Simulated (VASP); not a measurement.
Method: PBEsol GGA, VASP's PBE PAW potentials (set 64) (plane waves; VASP 6.6.1).

The input files of a VASP run:

File POSCAR:
```
YN
1
    0.0000000000     2.4277562656     2.4277562656
    2.4277562656    -0.0000000000     2.4277562656
    2.4277562656     2.4277562656     0.0000000000
Y N
1 1
Direct
  0.0000000000   0.0000000000   0.0000000000
  0.5000000000   0.5000000000   0.5000000000
```

### KPOINTS
```
Automatic mesh
0
Gamma
10 10 10
0 0 0
```

### INCAR
```
SYSTEM = YN
PREC = Accurate
ENCUT = 600
EDIFF = 1E-7
NELM = 100
ALGO = Normal
LREAL = .FALSE.
LASPH = .TRUE.
ISMEAR = 0
SIGMA = 0.05
GGA = PS
LMAXMIX = 4
LWAVE = .FALSE.
LCHARG = .FALSE.
ISIF = 3
IBRION = 2
NSW = 40
EDIFFG = -0.01
PSTRESS = 20
```

POTCAR, in this order: Y_sv N (PBE.64 set). Program: vasp_std.

Q: Estimate the energy per atom (σ→0), volume per atom, band gap (on the k-mesh).

A: 
```
Quantity                          Result
------------------------  --------------
energy per atom (σ→0)     -9.565 eV/atom
band gap (on the k-mesh)         0.05 eV
volume per atom           14.13 Å^3/atom
```

File OSZICAR:
```
...
DAV:   4    -0.191297318439E+02   -0.17125E-03   -0.16245E-03  1548   0.318E-01    0.502E-01
DAV:   5    -0.191304448364E+02   -0.71299E-03   -0.93666E-04  1836   0.201E-01    0.563E-02
DAV:   6    -0.191304545361E+02   -0.96998E-05   -0.13244E-04  1688   0.896E-02    0.519E-02
DAV:   7    -0.191304647585E+02   -0.10222E-04   -0.21120E-05  1444   0.496E-02    0.438E-03
DAV:   8    -0.191304652509E+02   -0.49237E-06   -0.15851E-06  1248   0.109E-02    0.335E-03
DAV:   9    -0.191304650746E+02    0.17636E-06   -0.22283E-07  1284   0.453E-03    0.673E-04
DAV:  10    -0.191304650947E+02   -0.20154E-07   -0.14842E-08   644   0.970E-04
   3 F= -.18777571E+02 E0= -.18777503E+02  d E =-.236509E-02
```

The compound is YN in the rock salt structure. This run relaxes it under an external pressure of 2 GPa. Symmetry was kept, so distortions that lower it aren't found.
